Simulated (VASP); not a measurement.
# Li3Pb (P1) in VASP: further runs

The runs below take Li3Pb through single point, molecular dynamics, with PBE.

Everything below comes from runs of VASP 6.6.1. Logs are shortened: lines on timing, memory, paths and dates and some standing lists are left out, and cuts for length are marked.

### 1 The cell of the first run

The typed cell holds 4 atoms: a = 4.570 Å, b = 4.422 Å, c = 4.822 Å, α = 59.82°, β = 57.85°, γ = 60.10°.

### 2 Single point, PBE

INCAR reads:

```
ALGO = Normal
EDIFF = 1E-6
ENCUT = 520
GGA = PE
ISIF = 2
ISMEAR = -1
LASPH = T
LCHARG = F
LREAL = F
LWAVE = F
NBANDS = 20
NELM = 100
PREC = Accurate
SIGMA = 0.1
```

KPOINTS reads:

```
k-points
0
Gamma
  4 4 4
```

POSCAR reads:

```
Li3Pb
1.0
    0.0680600000      3.3549280000      3.1019000000
    3.1760220000      0.0940280000      3.0759320000
    3.3321580000      3.4850960000     -0.0621080000
Pb Li
1 3
Direct
    0.0348528470     -0.0100727000      0.9896970768
    0.5064050086      0.5804425496      0.4542169872
    0.2587763463      0.2772678542      0.3129776190
    0.7908906253      0.6939118401      0.8090143726
```

Potentials or basis: VASP PAW PBE potentials, release 64 (Pb_d, Li_sv).

Launch:

```console
$ cat potpaw_PBE.64/Pb_d/POTCAR potpaw_PBE.64/Li_sv/POTCAR > POTCAR
$ mpirun -np 1 vasp_std > vasp.out
```

OUTCAR:

```text
EDIFF = 1E-6
   ENCUT = 520
   GGA = PE
   ISIF = 2
   ISMEAR = -1
   LASPH = T
   LREAL = F
   NELM = 100
   PREC = Accurate

 ion  position               nearest neighbor table
   1  0.035  0.990  0.990-   4 2.56   3 2.62   3 2.64   4 2.71   4 2.80   3 2.87   2 2.94   2 3.08
                             3 3.17   2 3.18   4 3.18   2 3.32
   2  0.506  0.580  0.454-   4 2.53   3 2.54   1 2.94   1 3.08   1 3.18   1 3.32
   3  0.259  0.277  0.313-   2 2.54   1 2.62   1 2.64   1 2.87   1 3.17
   4  0.791  0.694  0.809-   2 2.53   1 2.56   1 2.71   1 2.80   1 3.18

  LATTYP: Found a triclinic cell.
 ALAT       =     4.5696780695
 B/A-ratio  =     1.3656686774
 C/A-ratio  =     0.9858109359
 COS(alpha) =     0.0113088074
 COS(beta)  =     0.5250793899
 COS(gamma) =     0.6742597396

  Lattice vectors:

 A1 = (  -0.0680600000,  -3.3549280000,  -3.1019000000)
 A2 = (   0.0880760000,   0.0361400000,  -6.2399400000)
 A3 = (   3.1079620000,  -3.2609000000,  -0.0259680000)

Analysis of symmetry for initial positions (statically):
=====================================================================
 Subroutine PRICEL returns:
 Original cell was already a primitive cell.

 Routine SETGRP: Setting up the symmetry group for a
 triclinic supercell.

 Subroutine GETGRP returns: Found  1 space group operations
 (whereof  1 operations were pure point group operations)
 out of a pool of  2 trial point group operations.

The static configuration has the point symmetry C_1 .

Analysis of symmetry for dynamics (positions and initial velocities):
=====================================================================
 Subroutine PRICEL returns:
 Original cell was already a primitive cell.

 Routine SETGRP: Setting up the symmetry group for a
 triclinic supercell.

 Subroutine GETGRP returns: Found  1 space group operations
 (whereof  1 operations were pure point group operations)
 out of a pool of  2 trial point group operations.

The dynamic configuration has the point symmetry C_1 .

 Subroutine INISYM returns: Found  1 space group operations
 (whereof  1 operations are pure point group operations),
 and found     1 'primitive' translations

----------------------------------------------------------------------------------------

                                     Primitive cell

  volume of cell :      67.6803

  direct lattice vectors                    reciprocal lattice vectors
     0.068060000  3.354928000  3.101900000    -0.158476705  0.154354232  0.158915048
     3.176022000  0.094028000  3.075932000     0.162806307 -0.152780661  0.161671079
     3.332158000  3.485096000 -0.062108000     0.148165096  0.142469052 -0.157341478

  length of vectors
     4.569678069  4.422365281  4.822139408     0.272385917  0.275654425  0.258856461

  position of ions in fractional coordinates (direct lattice)
     0.034852847  0.989927300  0.989697077
     0.506405009  0.580442550  0.454216987
     0.258776346  0.277267854  0.312977619
     0.790890625  0.693911840  0.809014373

  ion indices of the primitive-cell ions
   primitive index   ion index
                 1           1
                 2           2
                 3           3
                 4           4

----------------------------------------------------------------------------------------

 KPOINTS: k-points

Automatic generation of k-mesh.
 Grid dimensions read from file:
 generate k-points for:    4    4    4

 Generating k-lattice:

  Cartesian coordinates                     Fractional coordinates (reciprocal lattice)
    -0.039619176  0.038588558  0.039728762     0.250000000  0.000000000 -0.000000000
     0.040701577 -0.038195165  0.040417770    -0.000000000  0.250000000 -0.000000000
     0.037041274  0.035617263 -0.039335369    -0.000000000  0.000000000  0.250000000

  Length of vectors
     0.068096479  0.068913606  0.064714115

  Shift w.r.t. Gamma in fractional coordinates (k-lattice)
     0.000000000  0.000000000  0.000000000

 Subroutine IBZKPT returns following result:
 ===========================================

 Found     36 irreducible k-points:

 Following reciprocal coordinates:
            Coordinates               Weight
  0.000000  0.000000  0.000000      1.000000
  0.250000  0.000000 -0.000000      2.000000
  0.500000  0.000000 -0.000000      1.000000
  0.000000  0.250000  0.000000      2.000000
  0.250000  0.250000  0.000000      2.000000
  0.500000  0.250000 -0.000000      2.000000
[... 16 lines left out ...]
  0.000000 -0.250000  0.250000      2.000000
  0.250000 -0.250000  0.250000      2.000000
 [... further k-points ...]
   k-points           NKPTS =     36   k-points in BZ     NKDIM =     36   number of bands    NBANDS=     20
   number of dos      NEDOS =    301   number of ions     NIONS =      4
   total plane-waves  NPLWV =  46656
   dimension x,y,z NGX =    36 NGY =   36 NGZ =   36
   dimension x,y,z NGXF=    72 NGYF=   72 NGZF=   72
   ions per type =               1   3
   NGX,Y,Z   is equivalent  to a cutoff of  13.10, 13.53, 12.41 a.u.
   NGXF,Y,Z  is equivalent  to a cutoff of  26.19, 27.07, 24.82 a.u.
 SYSTEM =  unknown system
   PREC   = accura    normal or accurate (medium, high low for compatibility)
   ISTART =      0    job   : 0-new  1-cont  2-samecut
   ICHARG =      2    charge: 1-file 2-atom 10-const
   ISPIN  =      1    spin polarized calculation?
   LNONCOLLINEAR =      F non collinear calculations
   LSORBIT =      F    spin-orbit coupling
   LASPH  =      T    aspherical Exc in radial PAW
   ENCUT  =  520.0 eV  38.22 Ry    6.18 a.u.   8.50  8.22  8.97*2*pi/ulx,y,z
   NELM   =    100;   NELMIN=  2; NELMDL= -5     # of ELM steps
   EDIFF  = 0.1E-05   stopping-criterion for ELM
   LREAL  =      F    real-space projection
   EDIFFG = 0.1E-04   stopping-criterion for IOM
   NSW    =      0    number of steps for IOM
   IBRION =     -1    ionic relax: 0-MD 1-quasi-New 2-CG
   NFREE  =      0    steps in history (QN), initial steepest desc. (CG)
   ISIF   =      2    stress and relaxation
   ISYM   =      2    0-nonsym 1-usesym 2-fastsym
   POTIM  = 0.5000    time-step for ionic-motion
   TEBEG  =    0.0;   TEEND  =   0.0 temperature during run
   PSTRESS=    0.0 pullay stress
   NELECT =      23.0000    total number of electrons
   NUPDOWN=      -1.0000    fix difference up-down
   EMIN   =  10.00;   EMAX   =-10.00  energy-range for DOS
   EFERMI =   0.00;   METHOD = LEGACY
   ISMEAR =    -1;   SIGMA  =   0.10  broadening in eV -4-tet -1-fermi 0-gaus
   EFERMI_NEDOS =   21; number of points for ismear=-14 and -15
   IALGO  =     38    algorithm
   IMIX   =      4    mixing-type and parameters
     AMIX     =   0.40;   BMIX     =  1.00
     AMIX_MAG =   1.60;   BMIX_MAG =  1.00
  volume/ion in A,a.u.               =      16.92       114.18
  Fermi-wavevector in a.u.,A,eV,Ry     =   1.142431  2.158881 17.757620  1.305148
  Thomas-Fermi vector in A             =   2.279129
   LORBIT       =      0    0 simple, 1 ext, 2 COOP (PROOUT), +10 PAW based schemes
   GGA     = PE    functional components
   LHFCALC =     F    Hartree Fock is set to
   AEXX    =    0.0000 exact exchange contribution
   IVDW    =     0    specifies the selected vdW correction
   LEPSILON=     F    determine dielectric tensor
   LRPA    =     F    only Hartree local field effects (RPA)
 non-spin polarized calculation
  energy-cutoff  :      520.00
  volume of cell :       67.68
 maximum number of plane-waves:      1835
 NGX is ok and might be reduce to    36
   NGX = 17   NGY = 17   NGZ = 17

 number of electron      23.0000002 magnetization

 Free energy of the ion-electron system (eV)
  ---------------------------------------------------
  ext. energy  EPLUGINS =         0.00000000
  ---------------------------------------------------
  free energy    TOTEN  =       -10.14986744 eV

  energy without entropy =      -10.12164083  energy(sigma->0) =      -10.13575413

 E-fermi :   4.3991     XC(G=0):  -9.0912

 val. band max:        4.3855156567   @ k =   0.0000   0.5000   0.0000
 cond. band min:       4.4045769278   @ k =   0.2500   0.2500   0.5000
 fundamental gap:      0.0190612711
 Fermi energy:         4.3990747298

 k-point     1 :       0.0000    0.0000    0.0000
  band No.  band energies     occupation
      1     -42.1677      2.00000
      2     -41.7088      2.00000
      3     -41.6818      2.00000
      4     -12.1083      2.00000
      5     -12.0801      2.00000
      6     -12.0777      2.00000
[... 12 lines left out ...]
     19      10.6448      0.00000
     20      11.8031      0.00000

 k-point     2 :       0.2500    0.0000   -0.0000
  band No.  band energies     occupation
      1     -42.1669      2.00000
      2     -41.7084      2.00000
      3     -41.6828      2.00000
      4     -12.0985      2.00000
      5     -12.0765      2.00000
      6     -12.0676      2.00000
[... 12 lines left out ...]
     19      12.0636      0.00000
     20      14.3468      0.00000

 k-point     3 :       0.5000    0.0000   -0.0000
  band No.  band energies     occupation
      1     -42.1661      2.00000
      2     -41.7079      2.00000
      3     -41.6838      2.00000
      4     -12.0901      2.00000
      5     -12.0754      2.00000
      6     -12.0593      2.00000
[... 12 lines left out ...]
     19      13.7743      0.00000
     20      14.3907      0.00000

 k-point     4 :       0.0000    0.2500    0.0000
  band No.  band energies     occupation
      1     -42.1670      2.00000
      2     -41.7088      2.00000
      3     -41.6822      2.00000
      4     -12.0995      2.00000
      5     -12.0676      2.00000
      6     -12.0632      2.00000
[... 429 lines left out ...]
 k-point    23 :       0.0000   -0.2500    0.2500
  band No.  band energies     occupation
      1     -42.1664      2.00000
      2     -41.7081      2.00000
      3     -41.6833      2.00000
      4     -12.0911      2.00000
      5     -12.0606      2.00000
      6     -12.0577      2.00000
[... 12 lines left out ...]
     19      12.8062      0.00000
     20      14.8527      0.00000

 k-point    24 :       0.2500   -0.2500    0.2500
  band No.  band energies     occupation
      1     -42.1663      2.00000
      2     -41.7087      2.00000
      3     -41.6827      2.00000
      4     -12.0894      2.00000
      5     -12.0592      2.00000
      6     -12.0490      2.00000
[... 12 lines left out ...]
     19      13.6713      0.00000
     20      14.3223      0.00000

 [... further k-points ...]

------------------------ aborting loop because EDIFF is reached ----------------------------------------

  FORCE on cell =-STRESS in cart. coord.  units (eV):
  Direction    XX          YY          ZZ          XY          YZ          ZX
  --------------------------------------------------------------------------------------
  -------------------------------------------------------------------------------------
  Total        2.0567256      1.7072493      2.5885836     -1.1751113     -0.7043259      0.7742845
  in kB       48.6882738     40.4152217     61.2787933    -27.8180705    -16.6733036     18.3294140
  external PRESSURE =      50.1274296 kB  Pullay stress =       0.0000000 kB

 VOLUME and BASIS-vectors are now :
 -----------------------------------------------------------------------------
  energy-cutoff  :      520.00
  volume of cell :       67.68
      direct lattice vectors                 reciprocal lattice vectors
     0.068060000  3.354928000  3.101900000    -0.158476705  0.154354232  0.158915048
     3.176022000  0.094028000  3.075932000     0.162806307 -0.152780661  0.161671079
     3.332158000  3.485096000 -0.062108000     0.148165096  0.142469052 -0.157341478

 POSITION                                       TOTAL-FORCE (eV/Angst)
 -----------------------------------------------------------------------------------
      6.44423      3.65920      3.09159         0.621478      0.695869     -0.114027
      3.39149      3.33652      3.32801        -0.032449      0.583312     -0.380854
      1.94111      1.98500      1.63612        -0.650039     -0.416825     -0.002647
      4.95347      5.53812      4.53744         0.061009     -0.862355      0.497529
 -----------------------------------------------------------------------------------
    total drift:                                0.000488     -0.000971      0.000370

  FREE ENERGIE OF THE ION-ELECTRON SYSTEM (eV)
  ---------------------------------------------------
  free  energy   TOTEN  =       -10.1498674352 eV

  energy  without entropy=      -10.1216408253  energy(sigma->0) =      -10.13575413
```

Wall time 24 s (1 thread of AMD EPYC 9R45 (Zen 5), shared host); peak memory 0.19 GiB.

Results:

- Free energy: -10.1499 eV
- Largest force: 0.997 eV/Å
- Band gap on the k mesh: zero (an odd number of electrons rules out a gap without spin polarisation)

Forces on the atoms (eV/Å):
```
Pb   0.621  0.696 -0.114
Li  -0.032  0.583 -0.381
Li  -0.650 -0.417 -0.003
Li   0.061 -0.862  0.498
```

Levels at points of the mesh, in eV from the Fermi level:
```csv
k point,band 9,band 10,band 11,band 12,band 13,band 14,band 15,band 16
"(0.00, 0.00, 0.00)",-9.28,0.62,1.10,1.44,2.54,3.48,3.77,3.91
"(0.50, 0.00, 0.00)",-8.45,-3.47,-0.13,0.47,1.99,2.34,3.71,5.92
"(0.00, 0.50, 0.00)",-8.46,-3.39,-0.01,0.29,2.02,2.39,3.26,6.03
"(0.50, 0.50, 0.00)",-8.13,-2.81,-1.98,-1.45,0.85,3.27,7.42,8.53
"(0.00, 0.00, 0.50)",-8.62,-3.55,0.28,0.80,2.50,3.04,3.55,6.30
"(0.50, 0.00, 0.50)",-8.32,-3.07,-1.56,-1.21,1.35,3.69,7.46,8.51
"(0.00, 0.50, 0.50)",-8.16,-2.96,-1.71,-1.52,1.10,3.50,6.64,8.67
"(0.50, 0.50, 0.50)",-8.51,-3.51,0.01,0.68,2.55,2.95,3.01,5.99
```

Caveat: the k points lie up to 0.43 Å⁻¹ apart, too coarse for converged energies and pressures of a metal; the cutoff is under 1.25 times the usual one of these potentials, so pressure, stress and relaxed cells hold a basis-set (Pulay) error; spin-orbit coupling is left out, which moves the levels of the heavy elements.

### 3 Single point, PBE

INCAR reads:

```
PREC = Accurate
ENCUT = 520
EDIFF = 1E-6
ISMEAR = -1
SIGMA = 0.1
LREAL = F
LASPH = T
NELM = 100
ALGO = Normal
ISIF = 2
LWAVE = F
LCHARG = F
GGA = PE
NBANDS = 20
```

KPOINTS reads:

```
Automatic mesh
0
Gamma
  4 4 4
```

POSCAR reads:

```
Li3Pb
1.0
    0.0680600000      3.3549280000      3.1019000000
    3.1760220000      0.0940280000      3.0759320000
    3.3321580000      3.4850960000     -0.0621080000
Pb Li
1 3
Direct
    0.0396812069     -0.0172142942      0.9925313488
    0.5622105765      0.5376023216      0.5281955860
    0.2565336763      0.2652310361      0.3205294323
    0.7679560579      0.7521566348      0.7814542081
```

Potentials or basis: VASP PAW PBE potentials, release 64 (Pb_d, Li_sv).

Launch:

```console
$ cat potpaw_PBE.64/Pb_d/POTCAR potpaw_PBE.64/Li_sv/POTCAR > POTCAR
$ mpirun -np 1 vasp_std > vasp.out
```

Wall time 27 s (1 thread of AMD EPYC 9R45 (Zen 5), shared host); peak memory 0.19 GiB.

Results (log left out):

| Property | Result |
| --- | --- |
| Free energy | -10.2873 eV |
| Largest force | 1.210 eV/Å |
| Band gap on the k mesh | zero (an odd number of electrons rules out a gap without spin polarisation) |

Forces on the atoms (eV/Å):
```
Pb   1.161  0.335  0.050
Li  -0.243 -0.224 -0.587
Li  -0.705 -0.143  0.308
Li  -0.213  0.032  0.230
```

Levels at points of the mesh, in eV from the Fermi level:
```
           k point  band 8  band 9  band 10  band 11  band 12  band 13  band 14  band 15  band 16  band 17
(0.00, 0.00, 0.00)  -16.42   -9.28     0.68     1.30     1.47     2.57     3.18     3.75     3.85     4.54
(0.50, 0.00, 0.00)  -16.42   -8.46    -3.46    -0.26     0.51     2.08     2.64     3.55     6.16     8.43
(0.00, 0.50, 0.00)  -16.41   -8.43    -3.42    -0.05     0.20     2.06     2.56     3.38     5.96     8.32
(0.50, 0.50, 0.00)  -16.41   -8.13    -2.80    -1.93    -1.49     0.83     3.37     7.51     8.60     8.62
(0.00, 0.00, 0.50)  -16.42   -8.63    -3.56     0.20     0.82     2.69     3.23     3.41     6.35     7.37
(0.50, 0.00, 0.50)  -16.42   -8.32    -3.07    -1.55    -1.11     1.32     3.66     7.96     8.57     9.06
(0.00, 0.50, 0.50)  -16.41   -8.14    -2.96    -1.79    -1.49     1.15     3.56     7.02     8.11     9.01
(0.50, 0.50, 0.50)  -16.41   -8.50    -3.49     0.22     0.54     2.40     2.91     3.05     6.29     7.32
```

Caveat: the k points lie up to 0.43 Å⁻¹ apart, too coarse for converged energies and pressures of a metal; the cutoff is under 1.25 times the usual one of these potentials, so pressure, stress and relaxed cells hold a basis-set (Pulay) error; spin-orbit coupling is left out, which moves the levels of the heavy elements; forces of over 1 eV/Å act on the atoms, so gaps and moduli don't describe the material at rest.

(Part 1 of 2 ends here.)

The gap in the log of VASP goes by the Fermi energy; the results here count the filled bands.